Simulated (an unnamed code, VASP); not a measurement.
# SnF2 (1T-SnF2, 2 layers, AA' stacking) in two plane-wave programs

Aim: how closely do two programs agree when they are given the same cell, functional and k mesh? The structure shown is the start of the unnamed-code relaxation below; VASP solves that cell, so the two are compared at the walk's first step.

Calculated with the unnamed code; plane waves, with VASP 6.6.1 beside it; PBE with D3(BJ).

## 1. The starting structure

The cell holds 6 atoms: 4 F and 2 Sn. Its edges and angles: a = 2.659 Å, b = 2.659 Å, c = 24.850 Å, α = 90.0°, β = 90.0°, γ = 120.0°. Vacuum lies along c.

## 2. The unnamed code: relaxation, PBE with D3(BJ)

The unnamed code runs on its default PAW (the set named soft_2) files.

The two programs are compared at the cell with which this relaxation starts, whose forces are those of its first step.

input.yaml reads:

```yaml
crystal:
  lattice:
    - [2.658653, 0.0, 0.0]
    - [-1.3293265, 2.3024610378, 0.0]
    - [0.0, 0.0, 24.8499274576]
  atoms:
    - { symbol: F, position: [0.6666666667, 0.3333333333, 0.3420533124] }
    - { symbol: Sn, position: [0.0, 0.0, 0.3878273641] }
    - { symbol: F, position: [0.3333333333, 0.6666666667, 0.4336014158] }
    - { symbol: F, position: [0.6666666667, 0.3333333333, 0.5663985842] }
    - { symbol: Sn, position: [0.3333333333, 0.6666666667, 0.6121726359] }
    - { symbol: F, position: [0.0, 0.0, 0.6579466876] }
kpoints:
  mp_grid: { grid: [12, 12, 1] }
hamiltonian:
  xc: pbe
  dispersion: d3bj
scf:
  occupations: { method: fermi_dirac, width: 0.05 }
  convergence: { dr2_threshold: 1.0e-08 }
efield:
  axis: 3
  dipole_correction: true
  ramp_position: 0.97
  ramp_width: 0.04
relax:
  f_tol: 0.01
  cell: { fix: [c, alpha, beta] }
output:
  write_potential: true
  write_density: true
  volumetric_format: npy
```

Run with:

```console
$ dft run input.yaml --threads 4 --pin off --max-ram 8192MiB --backend cpu --events-out ev --progress --plain --runs-dir out
```

Numbers of over 12 decimals in the logs are rounded to 6 here.

The log of the run:

```text
Warning: relax.cell: scf.convergence.dr2_threshold = 1e-8 eV is looser than the 6e-10 eV advised for a relaxation that steers and ends on the stress (1e-10 eV for each atom of the cell: 6). What an SCF threshold leaves in a stress goes as its square root, and in the free energy as the threshold itself, and one threshold admits the most on a small cell: [figures from the program's tests cut] Set scf.convergence.dr2_threshold to 6e-10 eV or tighter. The threshold is an SCF's pass mark: one that does not reach it within its budget of iterations ends unconverged, or closes short of it on a stop that the run arms, and scf.convergence.dr2_threshold's page says what that costs each kind of run
Engine: dft, aarch64-unknown-linux-gnu
Pseudopotentials: kind: paw
Pseudopotential: F, paw, valence charge 7, recommended cutoff 420 eV (normal), F.paw
Pseudopotential: Sn, paw, valence charge 14, recommended cutoff 420 eV (normal), Sn.paw
Functional definition: PBE
  parameter kappa = 0.804
  parameter beta = 0.066725
  exchange = pbe_x(kappa = kappa, mu = beta*pi^2/3)
  correlation = pbe_c(beta = beta)
Crystal: 6 atoms, lattice volume = 152.117 Å³
Basis set: ecut = 420 eV, 3053 PW (Γ), exchange–correlation on 36×36×360 points (8 copies of the dense FFT grid, shifted against one another)
Bands: 34, of which v1, the nominal top of the filled ones, is band 28 counted from 1 (27 counted from 0)
Symmetry: 6 space group operations
Space group: P3m1 (ITA 156), of the structure as read, at distance tolerance 5.3e-5 Å
k-points: 19 of 144 (time reversal used)
Non-local potential: F, projectors of the file, l = 0: 2, l = 1: 2, l = 2: 1
Non-local potential: Sn, projectors of the file, l = 0: 2, l = 1: 2, l = 2: 2, l = 3: 2
PAW form: soft (Blöchl's): semilocal exchange-correlation on the pseudo side does not see the compensation charge
PAW one-centre angular grid: F, 110 points (default); XC on 64 Gauss nodes
PAW one-centre angular grid: Sn, 590 points (default); XC on 64 Gauss nodes
Initial density: superposition of atomic densities (neutral atoms: chi_scale 0, normalization atom), corrected by the library's trained network
Initial wavefunctions: pseudopotential atomic-orbital guess
Functional: x = pbe(κ = 0.804, μ = 0.219515), c = pbe(β = 0.066725)
SCF iter   1: F=—  HF=-15260.792362 eV  |F-HF|=—  |Δ(HF+E_count)|=         —  Δρ=1.34e-2  dr2=1.76e0  ethr=1.77e-3  p=-0.003 e·Å  D=-3.49e-3 V/Å  ΔV_dip=0.09 eV  dr2_dipole=5.46e-2  V_vac-E_F(+/−)=-0.04/-0.12 eV  ⟨swp⟩=11.6  Hψ=4300  notcnv=0
efield: sawtooth ramp at fractional position 0.9700 (set: `efield.ramp_position`, or a place that a band, a saddle search or an elastic batch's reference lends), width 0.0400; the density the first Hamiltonian is built on has a dipole p = -0.003 e·Å; the dipole correction subtracts the counter field D = -3.49e-3 V/Å, which shifts the + side's vacuum level by +0.09 eV against the − side's; the planar-averaged density in the ramp window peaks in size at 4.2e-5 e/Å³
preconditioner: auto → LDOS  [insulator: Δε(μ)=0.150 eV  Ē_g=21.737 eV  σ=0.050 eV  W_gap=0.63  n_scr=18 (ndim 8)  ℏωp=22.5 eV  f_vac=0.623  D(μ)=0.96/eV (n_scr^D=8)  ε∞_Penn≈2.1  β→1.0]
SCF iter   2: F=—  HF=-15260.685711 eV  |F-HF|=—  |Δ(HF+E_count)|=   1.07e-1  Δρ=1.09e-2  dr2=4.73e-1  ethr=1.77e-3  p=-0.002 e·Å  D=-2.74e-3 V/Å  ΔV_dip=0.07 eV  dr2_dipole=1.14e-1  V_vac-E_F(+/−)=0.94/0.87 eV  ⟨swp⟩=4.9  Hψ=1645  notcnv=0  defer=12
SCF iter   3: F=—  HF=-15260.672574 eV  |F-HF|=—  |Δ(HF+E_count)|=   1.31e-2  Δρ=4.37e-3  dr2=1.64e-1  ethr=8.45e-4  p=0.037 e·Å  D=4.36e-2 V/Å  ΔV_dip=-1.08 eV  dr2_dipole=9.77e-3  V_vac-E_F(+/−)=3.14/4.23 eV  ⟨swp⟩=4.5  Hψ=1647  notcnv=0  defer=12
SCF iter   4: F=—  HF=-15260.639055 eV  |F-HF|=—  |Δ(HF+E_count)|=   3.35e-2  Δρ=8.15e-4  dr2=1.08e-2  ethr=2.94e-4  p=0.013 e·Å  D=1.56e-2 V/Å  ΔV_dip=-0.39 eV  dr2_dipole=1.70e-3  V_vac-E_F(+/−)=2.19/2.58 eV  ⟨swp⟩=4.5  Hψ=1312  notcnv=0  defer=14
SCF iter   5: F=—  HF=-15260.637061 eV  |F-HF|=—  |Δ(HF+E_count)|=   1.99e-3  Δρ=4.00e-4  dr2=2.99e-3  ethr=1.93e-5  p=0.007 e·Å  D=7.86e-3 V/Å  ΔV_dip=-0.20 eV  dr2_dipole=5.02e-4  V_vac-E_F(+/−)=1.86/2.05 eV  ⟨swp⟩=3.2  Hψ=1064  notcnv=0  defer=12
SCF iter   6: F=—  HF=-15260.637320 eV  |F-HF|=—  |Δ(HF+E_count)|=   2.59e-4  Δρ=2.83e-4  dr2=9.14e-5  ethr=5.35e-6  p=-0.000 e·Å  D=-9.89e-5 V/Å  ΔV_dip=0.00 eV  dr2_dipole=1.65e-6  V_vac-E_F(+/−)=1.48/1.48 eV  ⟨swp⟩=3.1  Hψ=852  notcnv=0  defer=12
[...]
SCF iter   2: F=—  HF=-15284.022331 eV  |F-HF|=—  |Δ(HF+E_count)|=   5.55e-4  Δρ=1.36e-4  dr2=1.88e-5  ethr=8.67e-8  p=-0.041 e·Å  D=-2.21e-2 V/Å  ΔV_dip=0.55 eV  dr2_dipole=5.92e-9  V_vac-E_F(+/−)=5.03/4.48 eV  ⟨swp⟩=2.0  Hψ=1202  notcnv=0
SCF iter   3: F=—  HF=-15284.022525 eV  |F-HF|=—  |Δ(HF+E_count)|=   1.94e-4  Δρ=7.35e-5  dr2=2.65e-6  ethr=3.36e-8  p=-0.041 e·Å  D=-2.22e-2 V/Å  ΔV_dip=0.55 eV  dr2_dipole=6.85e-9  V_vac-E_F(+/−)=5.03/4.48 eV  ⟨swp⟩=2.0  Hψ=876  notcnv=0
SCF iter   4: F=—  HF=-15284.022645 eV  |F-HF|=—  |Δ(HF+E_count)|=   1.20e-4  Δρ=5.94e-6  dr2=9.26e-8  ethr=4.74e-9  p=-0.041 e·Å  D=-2.21e-2 V/Å  ΔV_dip=0.55 eV  dr2_dipole=9.75e-9  V_vac-E_F(+/−)=5.03/4.48 eV  ⟨swp⟩=2.0  Hψ=1230  notcnv=0
SCF iter   5: F=—  HF=-15284.022645 eV  |F-HF|=—  |Δ(HF+E_count)|=   3.52e-7  Δρ=3.37e-6  dr2=2.52e-8  ethr=1.65e-10  p=-0.041 e·Å  D=-2.22e-2 V/Å  ΔV_dip=0.55 eV  dr2_dipole=1.93e-9  V_vac-E_F(+/−)=5.03/4.48 eV  ⟨swp⟩=2.0  Hψ=1007  notcnv=0
iter 6 met the thresholds in force, and the SCF goes on: an eigenvalue changes by 6.04 meV, over its tolerance of 3.16 meV (output.eigenvalues, Limitations)
SCF iter   6: F=-15284.022645 eV  HF=-15284.022645 eV  |F-HF|=9.21e-8  |Δ(HF+E_count)|=   1.79e-7  Δρ=1.36e-6  dr2=5.35e-9  ethr=1.79e-11  p=-0.041 e·Å  D=-2.22e-2 V/Å  ΔV_dip=0.55 eV  dr2_dipole=3.28e-10  V_vac-E_F(+/−)=5.03/4.48 eV  ⟨swp⟩=11.2  Hψ=4540  notcnv=0
SCF iter   7: F=-15284.022645 eV  HF=-15284.022645 eV  |F-HF|=1.26e-9  |Δ(HF+E_count)|=   9.39e-8  Δρ=3.14e-7  dr2=2.58e-10  ethr=9.55e-12  p=-0.041 e·Å  D=-2.22e-2 V/Å  ΔV_dip=0.55 eV  dr2_dipole=1.51e-11  V_vac-E_F(+/−)=5.03/4.48 eV  ⟨swp⟩=6.4  Hψ=4024  notcnv=0
SCF 31 converged in 7 iterations: F = -15284.022645 eV  dr2 = 2.58e-10
relax step  31: F+E_penalty+E_count = -15284.02264537 eV  Δ(F+E_penalty+E_count) = -2.006e-2 eV  max|allowed force component| = 2.269e-3 eV/Å  Δτ_max = 0.0000 Å  P = +0.032 GPa  Ω = 335.770 Å³  fix = [c, alpha, beta]  reactions: c -0.003 GPa  stress off target by 4.93e-2 GPa on what of the cell is left free  SCF on the basis re-selected at this cell (its energy is not comparable with the rows above)  (7 SCF iters)
basis re-selected at this cell: Δ(F+E_penalty+E_count) = -2.006e-2 eV, ΔP = +0.026 GPa vs the last step (what re-selecting the basis moved, of the pressure what is left beyond the Pulay correction that the steps carried, after the strain that the cell walked since its last selection, with what the two solves' SCF thresholds leave and, on support functions, any second-order correction that the steps lacked; it is no m [...]
WARN: The output density's exchange-correlation potential varies sharply where the density is thin. Do not read a vacuum level from v_tot or v_xc, or from such a field of the output density. On a cell that repeats whose density bears no net charge and no dipole along the vacuum's axis use v_es (v_loc + v_h of the components); under efield.dipole_correction with no amplitude use v_es + v_field, which holds any externa [...]
SCF converged after 7 iterations
an eigenvalue changed by more than its tolerance at an iteration that met the thresholds in force, so the SCF went on 1 time: the last check found none over its tolerance
Free energy (F): -15284.022645 eV
Harris-Foulkes:  -15284.022645 eV  (|F-HF|=1.26e-9)
Internal energy: -15284.022645 eV  (E = F + TS)
E sigma→0 (E₀):  -15284.022645 eV
Fermi energy:    -1.240447 eV
Dipole field:    D = -0.022151 V/Å  (p = -0.041102 e·Å, saw-weighted, corrected)
Work function:   Φ+ = 5.0304 eV   Φ− = 4.4800 eV
Levels:          The Fermi level and band energies are counted from a zero that moves with the ramp; work functions are not
--- Per-component energies (eV) ---
  E_band       = -823.903120
  E_kinetic    = 1191.549805
  E_local      = -50456.311173  (includes V_loc(G=0)·N_el)
  E_nonlocal   = 226.381086
  E_hartree    = 24884.653016
  E_xc         = -1086.713632
  E_vxc        = -602.457040  (∫ρ·V_xc dr)
  E_paw        = -9060.946218  (= ΣΔE_a)
  E_vpaw       = -952.694772  (= ΣTr[D̂ρ^β])
  E_aug_tail   = 0.008183  (compensation charges beyond the density's cutoff)
  E_efield     = 0.000455  (sawtooth field / dipole correction)
  E_vefield    = 0.315729  (∫n·V_field dr)
  E_ewald      = 19017.977703
  E_disp       = -0.621870  (pairwise vdW)
  E_smearing   = -0.000000  (= −TS)
  E_closure    = -0.000000  (closes the sum)
  Σ components = -15284.022645   (vs F -15284.022645, Δ=0.00e0)
--- Forces (eV/Å), atoms counted from 1 ---
  atom   1  F     -0.00000000     0.00000000     0.00066885
  atom   2  Sn     0.00000000    -0.00000000     0.00103597
  atom   3  F      0.00000000    -0.00000000    -0.00050641
  atom   4  F      0.00000000    -0.00000000    -0.00226864
  atom   5  Sn     0.00000000    -0.00000000     0.00136663
  atom   6  F     -0.00000000     0.00000000    -0.00029692
  max |Σ_I F_I| component: 5.28e-7 eV/Å
--- Stress (GPa, compression-positive) ---
        0.049343       0.000000       0.000000
        0.000000       0.049343      -0.000000
        0.000000      -0.000000      -0.003246
  P = ⅓ Tr σ = 0.0318 GPa (0.318 kbar)
--- Band table (eV; the first three rows and the last of 19) ---
  k-point 0: bands = [... 24 lower, -5.6781, -5.3156, -4.9710, -3.8803, -0.2778, 1.1028, 3.0832, 3.4378, ... 2 higher]
  k-point 1: bands = [... 24 lower, -5.5544, -5.2163, -4.8574, -3.8052, -0.2054, 1.1489, 3.1096, 3.3069, ... 2 higher]
  k-point 2: bands = [... 24 lower, -5.4395, -5.0937, -4.4923, -3.5802, -0.0085, 1.2703, 2.7996, 3.2592, ... 2 higher]
  k-point 18: bands = [... 24 lower, -5.0428, -5.0173, -2.9884, -2.2548, 1.3454, 2.0789, 2.4526, 3.0064, ... 2 higher]
--- Relaxed structure (27 steps of the walk, 27 accepted, 4 SCFs on fresh bases) ---
  F+E_penalty+E_count = -15284.02264537 eV   max|allowed force component| = 2.269e-3 eV/Å   (the final SCF, on the basis selected at the relaxed cell)
  cell:  # Å, volume = 335.7695 Å³
    - [3.949960, 0, 0]
    - [-1.974980, 3.420766, 0]
    - [0, 0, 24.8499274576]
  atoms:
    - { symbol: F, position: [0.666667, 0.333333, 0.391502] }
    - { symbol: Sn, position: [4.8876600297071046e-17, 0, 0.428618] }
    - { symbol: F, position: [0.333333, 0.666667, 0.465642] }
    - { symbol: F, position: [0.666667, 0.333333, 0.533277] }
    - { symbol: Sn, position: [0.333333, 0.666667, 0.573088] }
    - { symbol: F, position: [-5.999919665847693e-17, 0, 0.607874] }
```

The job ended after 2.1 min (4 threads of Arm Neoverse V1, shared host; peak memory 0.7 GiB).

In the SCF lines HF is the Harris–Foulkes energy and dr2 the Hartree energy of the density residual, in eV; the loop may stop once dr2 is under the threshold and the program's other checks hold. Hψ counts applications of the Hamiltonian.

[end of part 1 of 2]

[Lines on the potential files, build, host, timing and source positions are cut from VASP's logs without a mark.]

[Logs are printed without paths, hosts, clocks, repeated set-up lines and the standing remarks that a program may print on its own settings, such as how far it seeks lower states.]

[Hosts, paths, dates, database ids (printed as entryN), source tags and the programs' standing remarks are cut or masked in the printed files.]

[VASP runs that did not converge can be left out without a line of their own.]
